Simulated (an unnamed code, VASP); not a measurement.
# Cross-check of TiO2 between VASP and the unnamed code

One calculation is typed for both programs; each brings its own data sets. How far apart do they land? The cell is taken from a series of runs on this material, whose earlier steps may have relaxed, scaled, displaced or heated it; both programs get it as it stands.

Calculated with the unnamed code; plane waves, with VASP 6.6.1 beside it; PBE.

**1. The starting structure**

The cell holds 3 atoms: 1 Ti and 2 O. Cell: a = 2.882 Å, b = 2.882 Å, c = 28.700 Å, α = 90.0°, β = 90.0°, γ = 120.0°. It derives from TiO2. Vacuum lies along c.

**2. The unnamed code: single point, PBE, pair 1**

The unnamed code runs on its default PAW (the set named soft_2) files.

With cell and atoms fixed, the geometry can't cause a difference; cores, projectors, grids and the points listed under the comparison can.

input.yaml reads:

```yaml
crystal:
  lattice:
    - [2.8820051933, 0.0, 0.0]
    - [-1.4410025967, 2.4958897113, 0.0]
    - [0.0, 0.0, 28.7]
  atoms:
    - { symbol: Ti, position: [0.3333333333, 0.6666666667, 0.3484320557] }
    - { symbol: O, position: [0.6944251177, 0.3610917844, 0.3876845417] }
    - { symbol: O, position: [0.6389082156, 0.3055748823, 0.3091795698] }
  periodic: [true, true, false]
kpoints:
  mp_grid: { grid: [12, 12, 1] }
hamiltonian:
  xc: pbe
scf:
  occupations: { method: gaussian, width: 0.02 }
output:
  forces: true
  stress: true
  eigenvalues: true
```

Run with:

```console
dft run input.yaml --threads 8 --pin off --max-ram 14336MiB --backend cpu --events-out ev --progress --plain --runs-dir out
```

Numbers of over 12 decimals in the logs are rounded to 6 here.

The log of the run:

```text
Engine: dft, aarch64-unknown-linux-gnu
Pseudopotentials: kind: paw
Pseudopotential: Ti, paw, valence charge 12, recommended cutoff 420 eV (normal), Ti.paw
Pseudopotential: O, paw, valence charge 6, recommended cutoff 420 eV (normal), O.paw
Functional definition: PBE
  parameter kappa = 0.804
  parameter beta = 0.066725
  exchange = pbe_x(kappa = kappa, mu = beta*pi^2/3)
  correlation = pbe_c(beta = beta)
Crystal: 3 atoms, lattice volume = 206.444 Å³
Basis set: ecut = 420 eV, 4055 PW (Γ), exchange–correlation on 40×40×384 points (8 copies of the dense FFT grid, shifted against one another)
Bands: 16, of which v1, the nominal top of the filled ones, is band 12 counted from 1 (11 counted from 0)
Symmetry: 2 space group operations
Space group: C2 (ITA 5), of the structure as read, at distance tolerance 5.9e-5 Å
k-points: 43 of 144 (time reversal used)
Non-local potential: Ti, projectors of the file, l = 0: 3, l = 1: 2, l = 2: 3, l = 3: 1
Non-local potential: O, projectors of the file, l = 0: 2, l = 1: 2, l = 2: 1
PAW form: soft (Blöchl's): semilocal exchange-correlation on the pseudo side does not see the compensation charge
PAW one-centre angular grid: Ti, 590 points (default); XC on 64 Gauss nodes
PAW one-centre angular grid: O, 110 points (default); XC on 64 Gauss nodes
Initial density: superposition of atomic densities (neutral atoms: chi_scale 0, normalization atom), corrected by the library's trained network
Initial wavefunctions: pseudopotential atomic-orbital guess
Functional: x = pbe(κ = 0.804, μ = 0.219515), c = pbe(β = 0.066725)
SCF iter   1: F=—  HF=-3636.996499 eV  |F-HF|=—  |Δ(HF+E_count)|=         —  Δρ=5.70e-3  dr2=3.33e-2  ethr=1.77e-3  ⟨swp⟩=13.7  Hψ=6251  notcnv=0
preconditioner: auto → none  [insulator: Δε(μ)=1.437 eV  Ē_g=9.728 eV  σ=0.020 eV  W_gap=1.00  n_scr=16 (ndim 8)  ℏωp=10.3 eV  f_vac=0.819  D(μ)=0.00/eV (n_scr^D=0)  ε∞_Penn≈2.1]
SCF iter   2: F=—  HF=-3636.991101 eV  |F-HF|=—  |Δ(HF+E_count)|=   5.40e-3  Δρ=3.97e-3  dr2=2.76e-2  ethr=1.39e-4  ⟨swp⟩=4.0  Hψ=2035  notcnv=0
SCF iter   3: F=—  HF=-3636.996843 eV  |F-HF|=—  |Δ(HF+E_count)|=   5.74e-3  Δρ=5.12e-3  dr2=6.77e-2  ethr=1.15e-4  ⟨swp⟩=3.4  Hψ=1622  notcnv=0  recentre
SCF iter   4: F=—  HF=-3636.986913 eV  |F-HF|=—  |Δ(HF+E_count)|=   9.93e-3  Δρ=4.45e-4  dr2=1.47e-4  ethr=1.15e-4  ⟨swp⟩=2.5  Hψ=1233  notcnv=0
SCF iter   5: F=—  HF=-3636.987185 eV  |F-HF|=—  |Δ(HF+E_count)|=   2.72e-4  Δρ=2.67e-4  dr2=1.13e-4  ethr=6.15e-7  ⟨swp⟩=4.0  Hψ=1756  notcnv=0
SCF iter   6: F=—  HF=-3636.987181 eV  |F-HF|=—  |Δ(HF+E_count)|=   3.64e-6  Δρ=5.00e-5  dr2=2.30e-6  ethr=4.72e-7  ⟨swp⟩=2.8  Hψ=1019  notcnv=0
SCF iter   7: F=—  HF=-3636.987276 eV  |F-HF|=—  |Δ(HF+E_count)|=   9.48e-5  Δρ=1.24e-5  dr2=1.37e-7  ethr=9.57e-9  ⟨swp⟩=3.6  Hψ=1574  notcnv=0
SCF iter   8: F=-3636.987276 eV  HF=-3636.987276 eV  |F-HF|=5.69e-9  |Δ(HF+E_count)|=   6.27e-7  Δρ=3.78e-6  dr2=1.39e-8  ethr=4.17e-10  ⟨swp⟩=10.2  Hψ=4168  notcnv=0
SCF 1 converged in 8 iterations: F = -3636.987276 eV  dr2 = 1.39e-8
  greatest PAW one-centre occupation: 0.999 electrons in one spin orbital (limit 2), on the Ti atom at site 0 (counted from 0), in its partial waves of l = 0
SCF converged after 8 iterations
Free energy (F): -3636.987276 eV
Harris-Foulkes:  -3636.987276 eV  (|F-HF|=5.69e-9)
Internal energy: -3636.987276 eV  (E = F + TS)
E sigma→0 (E₀):  -3636.987276 eV
Fermi energy:    -7.874215 eV
--- Per-component energies (eV) ---
  E_band       = -611.818319
  E_kinetic    = 621.856313
  E_local      = -45817.380017  (includes V_loc(G=0)·N_el)
  E_nonlocal   = 99.808133
  E_hartree    = 22516.730191
  E_xc         = -245.755259
  E_vxc        = -311.157484  (∫ρ·V_xc dr)
  E_paw        = -1361.089532  (= ΣΔE_a)
  E_vpaw       = -238.406855  (= ΣTr[D̂ρ^β])
  E_aug_tail   = 0.004976  (compensation charges beyond the density's cutoff)
  E_ewald      = 20548.837918
  E_smearing   = -0.000000  (= −TS)
  E_closure    = 0.000000  (closes the sum)
  Σ components = -3636.987276   (vs F -3636.987276, Δ=0.00e0)
--- Forces (eV/Å), atoms counted from 1 ---
  atom   1  Ti     0.04067649    -0.02348458     0.00000000
  atom   2  O      0.15112168     0.30872010    -0.08426840
  atom   3  O     -0.19179861    -0.28523526     0.08426840
  max |Σ_I F_I| component: 4.49e-7 eV/Å
--- 2D stress c σ (N/m, compression-positive) ---
        0.444222       0.009440       0.000000
        0.009440       0.455122       0.000000
        0.000000       0.000000       0.000000
  P = ½ c Tr σ = 0.4497 N/m
--- Band table (eV; the first three rows and the last of 43) ---
  k-point 0: bands = [... 8 lower, -11.4110, -10.0789, -10.0775, -8.7662, -5.3416, -4.5252, -4.5043, -4.0014]
  k-point 1: bands = [... 8 lower, -11.3313, -10.2510, -10.1791, -8.6856, -5.5693, -4.5419, -4.4123, -4.0141]
  k-point 2: bands = [... 8 lower, -11.1146, -10.6277, -10.4300, -8.5934, -6.0821, -4.5625, -4.3124, -3.9509]
  k-point 42: bands = [... 8 lower, -11.6937, -11.2410, -10.0811, -8.7248, -6.7582, -4.6234, -4.5486, -3.5362]
```

The job ended after 2 s (8 threads of Arm Neoverse V1, shared host; peak memory 0.56 GiB).

In the SCF lines HF is the Harris–Foulkes energy and dr2 the Hartree energy of the density residual, in eV; the loop may stop once dr2 is under the threshold and the program's other checks hold. Hψ counts applications of the Hamiltonian.

**3. VASP: single point, PBE, pair 1**

The same cell, functional, mesh and smearing now go to VASP, with its own data sets.

Lines of VASP's logs that name or quote its potential files are left out.

INCAR reads:

```
SYSTEM = TiO2
PREC = Accurate
ENCUT = 520
EDIFF = 1E-06
NELM = 120
ISMEAR = 0
SIGMA = 0.02
LREAL = .FALSE.
ALGO = Normal
GGA = PE
NBANDS = 18
LASPH = .TRUE.
LORBIT = 11
LWAVE = .FALSE.
LCHARG = .FALSE.
ISIF = 2
LDIPOL = .TRUE.
IDIPOL = 3
DIPOL = 0.5 0.5 0.348
LVHAR = .TRUE.
GGA_COMPAT = .FALSE.
EFERMI = MIDGAP
NELMDL = -8
KPAR = 2
```

POSCAR reads:

```
TiO2
1.0
    2.8820051933      0.0000000000      0.0000000000
   -1.4410025967      2.4958897113      0.0000000000
    0.0000000000      0.0000000000     28.7000000000
Ti O
1 2
Direct
    0.3333333333      0.6666666667      0.3484320557
    0.6944251177      0.3610917844      0.3876845417
    0.6389082156      0.3055748823      0.3091795698
```

KPOINTS reads:

```
Automatic mesh
0
Gamma
12 12 1
0 0 0
```

The projector-augmented-wave data sets are Ti_sv and O (PBE family, release 64).

Run with:

```console
mpirun -np 2 vasp_std
```

The log of the run:

```text
[banner, memory and clock lines left out]
running    2 mpi-ranks, on    1 nodes
 distrk:  each k-point on    1 cores,    2 groups
 distr:  one band on    1 cores,    1 groups

 POSCAR found type information on POSCAR TiO
 POSCAR found :  2 types and       3 ions
 LDA part: xc-table for (Slater+PW92), standard interpolation
 POSCAR, INCAR and KPOINTS ok, starting setup
 FFT: planning ... GRIDC
 FFT: planning ... GRID_SOFT
 FFT: planning ... GRID
 WAVECAR not read
 entering main loop
       N       E                     dE             d eps       ncg     rms          rms(c)
DAV:   1     0.226281675077E+03    0.22628E+03   -0.11937E+04  1900   0.107E+03
DAV:   2     0.102052104373E+01   -0.22526E+03   -0.21701E+03  2164   0.296E+02
DAV:   3    -0.319935124271E+02   -0.33014E+02   -0.32882E+02  2386   0.118E+02
DAV:   4    -0.332547653215E+02   -0.12613E+01   -0.12593E+01  2168   0.219E+01
DAV:   5    -0.333239876126E+02   -0.69222E-01   -0.69205E-01  2250   0.404E+00
DAV:   6    -0.333253104888E+02   -0.13229E-02   -0.13228E-02  2134   0.567E-01
DAV:   7    -0.333253453710E+02   -0.34882E-04   -0.34882E-04  2322   0.830E-02
DAV:   8    -0.333253456553E+02   -0.28428E-06   -0.28430E-06  2050   0.856E-03    0.212E+01
DAV:   9    -0.274525189145E+02    0.58728E+01   -0.65646E+01  2010   0.804E+01    0.183E+01
DAV:  10    -0.264561667967E+02    0.99635E+00   -0.51038E+01  1892   0.588E+01    0.979E+00
DAV:  11    -0.251794865001E+02    0.12767E+01   -0.36907E+00  1830   0.222E+01    0.222E+00
DAV:  12    -0.251703075553E+02    0.91789E-02   -0.44396E-01  2188   0.516E+00    0.139E+00
DAV:  13    -0.251762481931E+02   -0.59406E-02   -0.48238E-02  1802   0.204E+00    0.703E-01
DAV:  14    -0.251692872892E+02    0.69609E-02   -0.21735E-02  1690   0.150E+00    0.196E-01
[...]
DAV:  20    -0.251692214075E+02   -0.36782E-04   -0.94859E-05  1934   0.944E-02    0.995E-03
DAV:  21    -0.251692533168E+02   -0.31909E-04   -0.53269E-06  1894   0.155E-02    0.447E-03
DAV:  22    -0.251692854029E+02   -0.32086E-04   -0.14894E-06  1398   0.685E-03    0.337E-03
DAV:  23    -0.251693034723E+02   -0.18069E-04   -0.13049E-06  1450   0.897E-03    0.588E-04
DAV:  24    -0.251693126127E+02   -0.91404E-05   -0.42273E-07  1350   0.309E-03    0.449E-04
DAV:  25    -0.251693155956E+02   -0.29829E-05   -0.16562E-07  1120   0.333E-03    0.812E-04
DAV:  26    -0.251693177518E+02   -0.21562E-05   -0.16343E-07  1116   0.385E-03    0.500E-04
DAV:  27    -0.251693184738E+02   -0.72195E-06   -0.21115E-08  1026   0.993E-04
   1 F= -.25169318E+02 E0= -.25169318E+02  d E =0.000000E+00
```

From OUTCAR (step 3):

```text
ion  position               nearest neighbor table
   1  0.333  0.667  0.348-   3 1.95   2 1.95   3 2.01   2 2.01   3 2.07   2 2.07
   2  0.694  0.361  0.388-   1 1.95   1 2.01   1 2.07
   3  0.639  0.306  0.309-   1 1.95   1 2.01   1 2.07

  LATTYP: Found a hexagonal cell.
 ALAT       =     2.8820051933
 C/A-ratio  =     9.9583443037

 Subroutine GETGRP returns: Found  2 space group operations
 (whereof  1 operations were pure point group operations)

The static configuration has the point symmetry C_1 .
 The point group associated with its full space group is C_2 .

 Found     43 irreducible k-points:

   k-points           NKPTS =     43   k-points in BZ     NKDIM =     43   number of bands    NBANDS=     18

   dimension x,y,z NGX =    24 NGY =   24 NGZ =  216
   dimension x,y,z NGXF=    48 NGYF=   48 NGZF=  432

   ENCUT  =  520.0 eV  38.22 Ry    6.18 a.u.   5.36  5.36 53.36*2*pi/ulx,y,z

   NELECT =      24.0000    total number of electrons

 k-points in reciprocal lattice and weights: Automatic mesh
   0.00000000  0.00000000  0.00000000       0.007
   0.08333333 -0.00000000  0.00000000       0.028
  -0.08333333  0.08333333  0.00000000       0.014
   0.16666667 -0.00000000  0.00000000       0.028
  -0.16666667  0.16666667  0.00000000       0.014
   0.25000000 -0.00000000  0.00000000       0.028
  -0.25000000  0.25000000  0.00000000       0.014
   0.33333333 -0.00000000  0.00000000       0.028
  -0.33333333  0.33333333  0.00000000       0.014
[...]
0.41666667  0.33333333  0.00000000       0.028
   0.33333333  0.33333333  0.00000000       0.014

 dipolmoment           0.000000      0.000000      0.000003 electrons x Angstroem

 average (electrostatic) potential at core
       1 -87.2993       2 -80.6145       3 -80.6145

 E-fermi :  -5.9058

 k-point     1 :       0.0000    0.0000    0.0000
  band No.  band energies     occupation
    ...
      8      -9.4507      2.00000
      9      -9.4432      2.00000
     10      -8.1101      2.00000
     11      -8.1085      2.00000
     12      -6.7912      2.00000
     13      -3.3817      0.00000
     14      -2.5743      0.00000
     15      -2.5534      0.00000
     16      -2.0484      0.00000
     17      -2.0223      0.00000
    ...

 k-point     2 :       0.0833   -0.0000    0.0000
  band No.  band energies     occupation
    ...
      8      -9.6005      2.00000
      9      -9.3634      2.00000
     10      -8.2818      2.00000
     11      -8.2102      2.00000
     12      -6.7102      2.00000
     13      -3.6089      0.00000
     14      -2.5911      0.00000
     15      -2.4617      0.00000
     16      -2.0615      0.00000
     17      -1.9560      0.00000
    ...

 k-point     3 :      -0.0833    0.0833    0.0000
  band No.  band energies     occupation
    ...
      8      -9.5984      2.00000
      9      -9.3683      2.00000
     10      -8.2735      2.00000
     11      -8.2167      2.00000
     12      -6.7068      2.00000
     13      -3.6116      0.00000
     14      -2.6115      0.00000
     15      -2.4296      0.00000
     16      -2.0540      0.00000
     17      -1.9787      0.00000
    ...

  Total        0.3651918      0.3715365     -0.0869658      0.0054947      0.6497312      0.3751237
  in kB        2.8341939      2.8834344     -0.6749271      0.0426435      5.0424578      2.9112735
  external PRESSURE =       1.6809004 kB  Pullay stress =       0.0000000 kB

  energy-cutoff  :      520.00
  volume of cell :      206.44
      direct lattice vectors                 reciprocal lattice vectors
     2.882005193  0.000000000  0.000000000     0.346980638  0.200329365  0.000000000
    -1.441002597  2.495889711  0.000000000     0.000000000  0.400658729  0.000000000
     0.000000000  0.000000000 28.700000000     0.000000000  0.000000000  0.034843206

 POSITION                                       TOTAL-FORCE (eV/Angst)
 -----------------------------------------------------------------------------------
     -0.00000      1.66393     10.00000         0.044070     -0.025444      0.000000
      1.48100      0.90125     11.12655         0.144614      0.301366     -0.015379
      1.40100      0.76268      8.87345        -0.188684     -0.275923      0.015379
 -----------------------------------------------------------------------------------
    total drift:                               -0.000015      0.000009      0.000053

  FREE ENERGIE OF THE ION-ELECTRON SYSTEM (eV)
  ---------------------------------------------------
  free  energy   TOTEN  =       -25.1693184738 eV

  energy  without entropy=      -25.1693184738  energy(sigma->0) =      -25.16931847

 vacuum level on the upper side and lower side of the slab         1.990         1.990

 total charge
# of ion       s       p       d       tot
------------------------------------------
    1        2.213   6.260   1.852  10.325
    2        1.584   3.407   0.000   4.991
    3        1.584   3.407   0.000   4.991
--------------------------------------------------
tot          5.381  13.074   1.852  20.307

[... 3 further parts left out ...]
```

The run ends at a pressure of 0.17 GPa, with forces up to 0.33 eV/Å.

**4. Side by side**

Known differences besides the potentials themselves: the unnamed code cuts the interaction across the vacuum, VASP repeats the sheet with a dipole correction (LDIPOL); the cutoff is 420 eV in the unnamed code and 520 eV in VASP. Total energies have different zeros and are not compared.

Compared:

```
              quantity  unnamed  VASP  difference
gap on the k mesh (eV)   1.347  1.326      +0.020
```

Forces (eV/Å; atoms numbered as in POSCAR):

```
atom        unnamed x, y, z           VASP x, y, z
 Ti1   0.041, -0.023, 0.000   0.044, -0.025, 0.000
  O2   0.151, 0.309, -0.084   0.145, 0.301, -0.015
  O3  -0.192, -0.285, 0.084  -0.189, -0.276, 0.015
```

The forces differ by 33 meV/Å r.m.s., which is 20.7 % of the r.m.s. force of 0.159 eV/Å (both taken over all components). A gap on the mesh is an upper bound, since the band edges may lie between its points. Where the cell holds vacuum, a pressure given here is an average over it and none of the material.

**5. VASP: single point, PBE, pair 2**

A single point takes one fixed geometry, so differences don't come from the geometry; what else differs is listed under the comparison.

INCAR is that of step 3.

POSCAR reads:

```
TiO2
1.0
    2.8820051933      0.0000000000      0.0000000000
   -1.4410025967      2.4958897113      0.0000000000
    0.0000000000      0.0000000000     28.7000000000
Ti O
1 2
Direct
    0.3333333333      0.6666666667      0.3484320557
    0.7152439560      0.3819106226      0.3876845417
    0.6180893774      0.2847560440      0.3091795698
```

KPOINTS is that of step 3.

Run with:

```console
mpirun -np 2 vasp_std
```

The log of the run:

```text
[... set-up lines as in an earlier step ...]
 entering main loop
       N       E                     dE             d eps       ncg     rms          rms(c)
DAV:   1     0.226520106761E+03    0.22652E+03   -0.11939E+04  1900   0.107E+03
DAV:   2     0.631010477386E+00   -0.22589E+03   -0.21739E+03  2180   0.296E+02
DAV:   3    -0.319437895358E+02   -0.32575E+02   -0.32445E+02  2396   0.117E+02
DAV:   4    -0.331922091430E+02   -0.12484E+01   -0.12465E+01  2192   0.217E+01
[...]
DAV:  26    -0.252136333926E+02   -0.18679E-05   -0.37777E-08  1026   0.120E-03    0.926E-04
DAV:  27    -0.252136356027E+02   -0.22101E-05   -0.18380E-07  1266   0.325E-03    0.312E-04
DAV:  28    -0.252136358202E+02   -0.21745E-06   -0.15239E-08  1026   0.104E-03
   1 F= -.25213636E+02 E0= -.25213636E+02  d E =0.000000E+00
```

From OUTCAR (step 5):

```text
  Total        0.7434656      0.7696932     -0.3177497      0.0227138      0.7263903      0.4193830
  in kB        5.7699152      5.9734634     -2.4660038      0.1762780      5.6373965      3.2547632
  external PRESSURE =       3.0924583 kB  Pullay stress =       0.0000000 kB

 POSITION                                       TOTAL-FORCE (eV/Angst)
 -----------------------------------------------------------------------------------
     -0.00000      1.66393     10.00000         0.173744     -0.100311      0.000000
      1.51100      0.95321     11.12655         0.099418      0.372820     -0.117886
      1.37100      0.71072      8.87345        -0.273162     -0.272509      0.117886
 -----------------------------------------------------------------------------------
    total drift:                               -0.000010      0.000007      0.000049

  FREE ENERGIE OF THE ION-ELECTRON SYSTEM (eV)
  ---------------------------------------------------
  free  energy   TOTEN  =       -25.2136358202 eV

  energy  without entropy=      -25.2136358202  energy(sigma->0) =      -25.21363582

[... 2 parts as in an earlier step ...]

[... 1 further part left out ...]
[key lines of the parts left out:]
E-fermi :  -5.8159
```

The run ends at a pressure of 0.31 GPa, with forces up to 0.40 eV/Å.

**6. The unnamed code: single point, PBE, pair 2**

The same cell, functional, mesh and smearing now go to the unnamed code, which takes its cutoff from its data sets.

The cell is taken from a series of runs on this material, whose earlier steps may have relaxed, scaled, displaced or heated it; both programs get it as it stands.

input.yaml reads:

```yaml
crystal:
  lattice:
    - [2.8820051933, 0.0, 0.0]
    - [-1.4410025967, 2.4958897113, 0.0]
    - [0.0, 0.0, 28.7]
  atoms:
    - { symbol: Ti, position: [0.3333333333, 0.6666666667, 0.3484320557] }
    - { symbol: O, position: [0.715243956, 0.3819106226, 0.3876845417] }
    - { symbol: O, position: [0.6180893774, 0.284756044, 0.3091795698] }
  periodic: [true, true, false]
kpoints:
  mp_grid: { grid: [12, 12, 1] }
hamiltonian:
  xc: pbe
scf:
  occupations: { method: gaussian, width: 0.02 }
output:
  forces: true
  stress: true
  eigenvalues: true
  write_density: true
  write_potential: true
  elf: true
  volumetric_format: npy
```

Run with:

```console
dft run input.yaml --threads 8 --pin off --max-ram 14336MiB --backend cpu --events-out ev --progress --plain --runs-dir out
```

The log of the run:

```text
[...]
Crystal: 3 atoms, lattice volume = 206.444 Å³
Basis set: ecut = 420 eV, 4055 PW (Γ), exchange–correlation on 40×40×384 points (8 copies of the dense FFT grid, shifted against one another)
Bands: 16, of which v1, the nominal top of the filled ones, is band 12 counted from 1 (11 counted from 0)
Symmetry: 2 space group operations
[...]
k-points: 43 of 144 (time reversal used)
[...]
--- Band table (eV; the first three rows and the last of 43) ---
  k-point 0: bands = [... 8 lower, -11.3774, -10.0392, -10.0367, -8.7535, -5.2569, -4.6376, -4.5850, -3.7479]
  k-point 1: bands = [... 8 lower, -11.3079, -10.2144, -10.1280, -8.6879, -5.4853, -4.6480, -4.4599, -3.7704]
  k-point 2: bands = [... 8 lower, -11.1228, -10.5889, -10.3515, -8.6229, -5.9744, -4.6547, -4.2776, -3.7463]
  k-point 42: bands = [... 8 lower, -11.7731, -11.0906, -10.0305, -8.7236, -6.6239, -4.5157, -4.4362, -3.4489]
[key lines of the parts left out:]
SCF converged after 7 iterations
Free energy (F): -3637.033439 eV
Fermi energy:    -7.776574 eV
P = ½ c Tr σ = 1.3062 N/m
```

The job ended after 3 s (8 threads of Arm Neoverse V1, shared host; peak memory 0.61 GiB).

[end of part 1 of 2]

[Lines on the potential files, build, host, timing and source positions are cut from VASP's logs without a mark.]

[Logs are printed without paths, hosts, clocks, repeated set-up lines and the standing remarks that a program may print on its own settings, such as how far it seeks lower states.]

[Hosts, paths, dates, database ids (printed as entryN), source tags and the programs' standing remarks are cut or masked in the printed files.]

[VASP runs that did not converge can be left out without a line of their own.]
